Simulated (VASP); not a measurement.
Level of theory: PBE GGA, VASP's PBE PAW potentials (set 64) (plane waves; VASP).

The input files of a VASP run:

**KPOINTS**
```
kpoints
0
Gamma
  5 4 1
0 0 0
```

**INCAR**
```
SYSTEM = BaO(110) slab
PREC = Normal
ENCUT = 450
EDIFF = 1E-5
NELM = 100
ALGO = Normal
LREAL = .FALSE.
LASPH = .TRUE.
ISMEAR = 0
SIGMA = 0.05
GGA = PE
LMAXMIX = 4
LWAVE = .TRUE.
LCHARG = .FALSE.
NELMIN = 4
LDIPOL = .TRUE.
IDIPOL = 3
DIPOL = 0.5 0.5 0.5
IBRION = 2
ISIF = 2
NSW = 50
EDIFFG = -0.03
```

File POSCAR:
```
BaO(110) slab
1
    3.9700348338     0.0000000000     0.0000000000
    0.0000000000     5.6144764856    -0.0000000000
   -0.0000000000    -0.0000000000    31.0817884427
Ba O
8 8
Direct
  0.0000000000   0.0000000000   0.2764750000
  0.5000000000   0.5000000000   0.3403390000
  0.0000000000   0.0000000000   0.4042040000
  0.5000000000   0.5000000000   0.4680680000
  0.0000000000   0.0000000000   0.5319320000
  0.5000000000   0.5000000000   0.5957960000
  0.0000000000   0.0000000000   0.6596610000
  0.5000000000   0.5000000000   0.7235250000
  0.5000000000   0.0000000000   0.3403390000
  0.0000000000   0.5000000000   0.2764750000
  0.5000000000   0.0000000000   0.4680680000
  0.0000000000   0.5000000000   0.4042040000
  0.5000000000   0.0000000000   0.5957960000
  0.0000000000   0.5000000000   0.5319320000
  0.5000000000   0.0000000000   0.7235250000
  0.0000000000   0.5000000000   0.6596610000
```

POTCAR, in this order: Ba_sv O (PBE.64 set). Program: vasp_std.

What VASP printed:

### OSZICAR
```
...
DAV:   5    -0.924539554456E+02    0.12090E-02   -0.12773E-02  1728   0.426E-01    0.138E-01
DAV:   6    -0.924535001784E+02    0.45527E-03   -0.30690E-03  1744   0.204E-01    0.685E-02
DAV:   7    -0.924535086388E+02   -0.84604E-05   -0.11231E-03  1872   0.113E-01    0.454E-02
DAV:   8    -0.924535154457E+02   -0.68068E-05   -0.18793E-04  1648   0.569E-02    0.164E-02
DAV:   9    -0.924535245795E+02   -0.91338E-05   -0.52377E-05  1320   0.216E-02
   4 F= -.92453525E+02 E0= -.92453525E+02  d E =-.114091E+00
       N       E                     dE             d eps       ncg     rms          rms(c)
DAV:   1    -0.924315663114E+02    0.21949E-01   -0.22608E+01  1416   0.153E+01    0.918E-01
DAV:   2    -0.924759897909E+02   -0.44423E-01   -0.53160E-01  1608   0.213E+00    0.454E-01
DAV:   3    -0.924715189376E+02    0.44709E-02   -0.20244E-02  1924   0.471E-01    0.242E-01
DAV:   4    -0.924693736216E+02    0.21453E-02   -0.58369E-03  1680   0.334E-01    0.930E-02
DAV:   5    -0.924692926244E+02    0.80997E-04   -0.28594E-03  1752   0.199E-01    0.623E-02
DAV:   6    -0.924692683771E+02    0.24247E-04   -0.42503E-04  1800   0.652E-02    0.313E-02
DAV:   7    -0.924692760949E+02   -0.77178E-05   -0.77379E-05  1464   0.386E-02
   5 F= -.92469276E+02 E0= -.92469276E+02  d E =-.129843E+00
       N       E                     dE             d eps       ncg     rms          rms(c)
DAV:   1    -0.924528296283E+02    0.16439E-01   -0.33426E+01  1440   0.204E+01    0.862E-01
DAV:   2    -0.925226473555E+02   -0.69818E-01   -0.76777E-01  1488   0.279E+00    0.489E-01
DAV:   3    -0.925201837072E+02    0.24636E-02   -0.31287E-02  2144   0.517E-01    0.257E-01
DAV:   4    -0.925180544516E+02    0.21293E-02   -0.56148E-03  1592   0.295E-01    0.128E-01
DAV:   5    -0.925177777031E+02    0.27675E-03   -0.22685E-03  1696   0.161E-01    0.518E-02
DAV:   6    -0.925177616747E+02    0.16028E-04   -0.27508E-04  1760   0.644E-02    0.305E-02
DAV:   7    -0.925177601047E+02    0.15701E-05   -0.75006E-05  1472   0.334E-02
   6 F= -.92517760E+02 E0= -.92517760E+02  d E =-.484840E-01
       N       E                     dE             d eps       ncg     rms          rms(c)
DAV:   1    -0.917836854014E+02    0.73408E+00   -0.29847E+02  1400   0.612E+01    0.333E+00
DAV:   2    -0.926525229100E+02   -0.86884E+00   -0.99306E+00  1452   0.978E+00    0.252E+00
DAV:   3    -0.925743649171E+02    0.78158E-01   -0.51061E-01  1872   0.221E+00    0.109E+00
DAV:   4    -0.925527176149E+02    0.21647E-01   -0.13788E-01  1776   0.118E+00    0.545E-01
DAV:   5    -0.925480088169E+02    0.47088E-02   -0.25503E-02  1800   0.516E-01    0.343E-01
DAV:   6    -0.925451966355E+02    0.28122E-02   -0.12338E-02  1584   0.463E-01    0.112E-01
DAV:   7    -0.925453747727E+02   -0.17814E-03   -0.37022E-03  1664   0.196E-01    0.858E-02
DAV:   8    -0.925453319033E+02    0.42869E-04   -0.48310E-04  1704   0.755E-02    0.553E-02
DAV:   9    -0.925452944684E+02    0.37435E-04   -0.20951E-04  1512   0.487E-02    0.194E-02
DAV:  10    -0.925453123555E+02   -0.17887E-04   -0.67501E-05  1448   0.263E-02    0.103E-02
DAV:  11    -0.925453537827E+02   -0.41427E-04   -0.28274E-05  1172   0.170E-02    0.115E-02
DAV:  12    -0.925453880845E+02   -0.34302E-04   -0.12155E-05  1004   0.119E-02    0.596E-03
DAV:  13    -0.925454224666E+02   -0.34382E-04   -0.13104E-05  1036   0.904E-03    0.350E-03
DAV:  14    -0.925454546990E+02   -0.32232E-04   -0.40092E-06   912   0.535E-03    0.244E-03
DAV:  15    -0.925454684928E+02   -0.13794E-04   -0.28106E-06   900   0.429E-03    0.131E-03
DAV:  16    -0.925454768204E+02   -0.83276E-05   -0.21869E-06   908   0.318E-03
   7 F= -.92545477E+02 E0= -.92545477E+02  d E =-.762007E-01
       N       E                     dE             d eps       ncg     rms          rms(c)
DAV:   1    -0.924774549711E+02    0.68014E-01   -0.40092E+01  1440   0.224E+01    0.952E-01
DAV:   2    -0.925630643133E+02   -0.85609E-01   -0.93062E-01  1576   0.308E+00    0.562E-01
DAV:   3    -0.925592489843E+02    0.38153E-02   -0.40352E-02  2128   0.594E-01    0.281E-01
DAV:   4    -0.925571789312E+02    0.20701E-02   -0.52061E-03  1544   0.268E-01    0.157E-01
DAV:   5    -0.925565801188E+02    0.59881E-03   -0.31089E-03  1668   0.227E-01    0.463E-02
DAV:   6    -0.925566935451E+02   -0.11343E-03   -0.76861E-04  1596   0.923E-02    0.405E-02
DAV:   7    -0.925567222310E+02   -0.28686E-04   -0.83606E-05  1444   0.261E-02    0.264E-02
DAV:   8    -0.925567709141E+02   -0.48683E-04   -0.42666E-05  1232   0.277E-02    0.656E-03
DAV:   9    -0.925568024777E+02   -0.31564E-04   -0.12413E-05  1024   0.114E-02    0.370E-03
DAV:  10    -0.925568483002E+02   -0.45822E-04   -0.85629E-06  1020   0.653E-03    0.289E-03
DAV:  11    -0.925568970620E+02   -0.48762E-04   -0.95439E-06  1048   0.717E-03    0.255E-03
DAV:  12    -0.925569101735E+02   -0.13111E-04   -0.20482E-06   932   0.389E-03    0.157E-03
DAV:  13    -0.925569318347E+02   -0.21661E-04   -0.70508E-06   956   0.528E-03    0.251E-03
DAV:  14    -0.925569362984E+02   -0.44637E-05   -0.15151E-06   932   0.352E-03
   8 F= -.92556936E+02 E0= -.92556936E+02  d E =-.876602E-01
       N       E                     dE             d eps       ncg     rms          rms(c)
DAV:   1    -0.925428779538E+02    0.14054E-01   -0.16839E+01  1368   0.140E+01    0.631E-01
DAV:   2    -0.925777351304E+02   -0.34857E-01   -0.39067E-01  1624   0.188E+00    0.349E-01
DAV:   3    -0.925769281252E+02    0.80701E-03   -0.15220E-02  2064   0.365E-01    0.178E-01
DAV:   4    -0.925762999791E+02    0.62815E-03   -0.24456E-03  1548   0.182E-01    0.824E-02
DAV:   5    -0.925762670617E+02    0.32917E-04   -0.89815E-04  1748   0.104E-01    0.369E-02
DAV:   6    -0.925762753424E+02   -0.82807E-05   -0.13506E-04  1720   0.415E-02    0.202E-02
DAV:   7    -0.925762769916E+02   -0.16492E-05   -0.34949E-05  1216   0.207E-02
   9 F= -.92576277E+02 E0= -.92576277E+02  d E =-.193407E-01
       N       E                     dE             d eps       ncg     rms          rms(c)
DAV:   1    -0.925671762989E+02    0.90990E-02   -0.62055E+00  1368   0.847E+00    0.380E-01
DAV:   2    -0.925796337308E+02   -0.12457E-01   -0.13932E-01  1604   0.113E+00    0.198E-01
DAV:   3    -0.925794384974E+02    0.19523E-03   -0.54925E-03  2104   0.215E-01    0.104E-01
DAV:   4    -0.925792035864E+02    0.23491E-03   -0.80185E-04  1632   0.109E-01    0.439E-02
DAV:   5    -0.925792047626E+02   -0.11762E-05   -0.33251E-04  1776   0.632E-02    0.199E-02
DAV:   6    -0.925792096122E+02   -0.48496E-05   -0.39786E-05  1360   0.212E-02
  10 F= -.92579210E+02 E0= -.92579210E+02  d E =-.222733E-01
       N       E                     dE             d eps       ncg     rms          rms(c)
DAV:   1    -0.925605292451E+02    0.18676E-01   -0.12800E+01  1376   0.124E+01    0.582E-01
DAV:   2    -0.925854768153E+02   -0.24948E-01   -0.28647E-01  1620   0.167E+00    0.288E-01
DAV:   3    -0.925848633041E+02    0.61351E-03   -0.10960E-02  2048   0.302E-01    0.157E-01
DAV:   4    -0.925841652781E+02    0.69803E-03   -0.22494E-03  1552   0.190E-01    0.670E-02
DAV:   5    -0.925841369367E+02    0.28341E-04   -0.93136E-04  1836   0.113E-01    0.315E-02
DAV:   6    -0.925841386277E+02   -0.16910E-05   -0.92715E-05  1452   0.364E-02
  11 F= -.92584139E+02 E0= -.92584139E+02  d E =-.492902E-02
       N       E                     dE             d eps       ncg     rms          rms(c)
DAV:   1    -0.925832942146E+02    0.84272E-03   -0.83556E-01  1368   0.317E+00    0.142E-01
DAV:   2    -0.925848896814E+02   -0.15955E-02   -0.18045E-02  1628   0.420E-01    0.709E-02
DAV:   3    -0.925848513442E+02    0.38337E-04   -0.69571E-04  1972   0.744E-02    0.392E-02
DAV:   4    -0.925848130938E+02    0.38250E-04   -0.12390E-04  1376   0.465E-02    0.152E-02
DAV:   5    -0.925848145427E+02   -0.14489E-05   -0.57965E-05  1372   0.284E-02
  12 F= -.92584815E+02 E0= -.92584815E+02  d E =-.560493E-02
```

OUTCAR:
```
------------------------ aborting loop because EDIFF is reached ----------------------------------------
  FORCE on cell =-STRESS in cart. coord.  units (eV):
  Direction    XX          YY          ZZ          XY          YZ          ZX
  --------------------------------------------------------------------------------------
  Total        2.8709740     -8.1615313     -0.8893067      0.0000000      0.0000000      0.0000000
  in kB        6.6394218    -18.8743780     -2.0566130      0.0000000      0.0000000      0.0000000
  external PRESSURE =      -4.7638564 kB  Pullay stress =       0.0000000 kB
  volume of cell :      692.80
      direct lattice vectors                 reciprocal lattice vectors
     3.970034834  0.000000000  0.000000000     0.251886959  0.000000000  0.000000000
     0.000000000  5.614476486  0.000000000     0.000000000  0.178110996  0.000000000
     0.000000000  0.000000000 31.081788443     0.000000000  0.000000000  0.032173181
  FREE ENERGIE OF THE ION-ELECTRON SYSTEM (eV)
  ---------------------------------------------------
  free  energy   TOTEN  =       -92.5848145427 eV

  energy  without entropy=      -92.5848145427  energy(sigma->0) =      -92.58481454

 reached required accuracy - stopping structural energy minimisation
```
(Selected blocks of OUTCAR.)

File CONTCAR:
```
BaO(110) slab
   1.00000000000000
     3.9700348338000002    0.0000000000000000    0.0000000000000000
     0.0000000000000000    5.6144764856000000    0.0000000000000000
     0.0000000000000000    0.0000000000000000   31.0817884426999989
  Ba              O
     8     8
Direct
     0.0000000000000000    0.0000000000000000    0.2773735280145313
     0.5000000000000000    0.5000000000000000    0.3373035965315161
     0.0000000000000000    0.0000000000000000    0.4045868894036096
     0.5000000000000000    0.5000000000000000    0.4676648039050745
     0.0000000000000000    0.0000000000000000    0.5323351960949256
     0.5000000000000000    0.5000000000000000    0.5954131105963903
     0.0000000000000000    0.0000000000000000    0.6626964034684838
     0.5000000000000000    0.5000000000000000    0.7226264719854685
     0.5000000000000000    0.0000000000000000    0.3295575065069741
     0.0000000000000000    0.5000000000000000    0.2863791296982622
     0.5000000000000000    0.0000000000000000    0.4617006162638853
     0.0000000000000000    0.5000000000000000    0.4108689101541973
     0.5000000000000000    0.0000000000000000    0.5891310898458026
     0.0000000000000000    0.5000000000000000    0.5382993837361147
     0.5000000000000000    0.0000000000000000    0.7136208703017379
     0.0000000000000000    0.5000000000000000    0.6704424934930259
```

At this cut-off the stress carries a Pulay error, which pulls relaxed volumes low.

The cell is a thin slab with vacuum, built from BaO (rock salt): (110) face.
